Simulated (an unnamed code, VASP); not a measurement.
# WI in VASP and in the unnamed code

The input INCAR:

```
PREC = Accurate
ENCUT = 600
EDIFF = 1E-6
ISMEAR = 0
SIGMA = 0.1
LREAL = F
LASPH = T
NELM = 100
ALGO = Normal
ISIF = 3
LWAVE = F
LCHARG = F
GGA = PE
IBRION = 2
NSW = 90
EDIFFG = -0.04
```

Contents of KPOINTS:

```
Automatic mesh
0
Gamma
  6 6 6
```

POSCAR

```
WI
1.0
    1.7262266641      0.9966374292      5.4983515969
   -1.7262266641      0.9966374292      5.4983515969
    0.0000000000     -1.9932748584      5.4983515969
W I
1 1
Direct
    0.0000000000      0.0000000000      0.0000000000
    0.5000000000      0.5000000000      0.5000000000
```

Input for the unnamed code:

```yaml
crystal:
  lattice:
    - [1.7262266641, 0.9966374292, 5.4983515969]
    - [-1.7262266641, 0.9966374292, 5.4983515969]
    - [0.0, -1.9932748584, 5.4983515969]
  atoms:
    - { symbol: W, position: [0.0, 0.0, 0.0] }
    - { symbol: I, position: [0.5, 0.5, 0.5] }
basis:
  ecutwfc: 420
kpoints:
  mp_grid: { grid: [6, 6, 6] }
hamiltonian:
  xc: pbe
scf:
  occupations: { method: gaussian, width: 0.1 }
  lower_state_search: "off"
output:
  forces: true
  stress: true
  eigenvalues: true
relax:
  adjacent_minimum: "off"
  f_tol: 0.04
  max_steps: 70
  cell: { stress_tol: 0.4 }
```

Alike in both runs: task relaxation of cell and atoms; functional PBE; k mesh 6 × 6 × 6; occupations gaussian, width 0.1 eV; no spin polarisation.

|  | VASP | unnamed code |
| --- | --- | --- |
| version | VASP 6.6.1 | unnamed code |
| potentials or method | VASP PAW PBE potentials, release 64 (W_sv, I) | scalar-relativistic, plane waves, PAW |
| plane-wave cutoff (eV) | 600 | 420 |
| valence electrons in the cell | 21 | 31 |

The unnamed code gave:

- gap on the k mesh at the Fermi level, each at its own relaxed structure (eV): none
- relaxed volume (Å³/atom): 20.02
- relaxed cell length with the largest relative difference (Å): 4.733
- energy change over the relaxation (meV/atom): -791

Task: Which values does VASP return?

Result: gap on the k mesh at the Fermi level, each at its own relaxed structure (eV): none; relaxed volume (Å³/atom): 20.03; relaxed cell length with the largest relative difference (Å): 4.739; energy change over the relaxation (meV/atom): -792.

A gap of «none» marks a metal or a gap that the smearing closes. The two sets of potentials don't hold the same shells in valence.

Caveats: the volume moved by over 15 % (VASP); an odd number of electrons without spin polarisation forces a metal; a magnetic or distorted state may lie lower. Spin-orbit coupling is left out, which matters for the levels of I, W.

Cost of the runs:

- unnamed code: 18 s of wall time on 1 thread of an Arm Neoverse V1, started by `dft run input.yaml --threads 1 --pin off --max-ram 2560MiB --backend cpu --events-out ev --progress --plain --runs-dir out`.

Each time is that of a single run on a host shared with other jobs, which can slow it. The unnamed code's time covers its whole relaxation, of 8 steps. The unnamed code was a development build. These times show the scale of the cost.
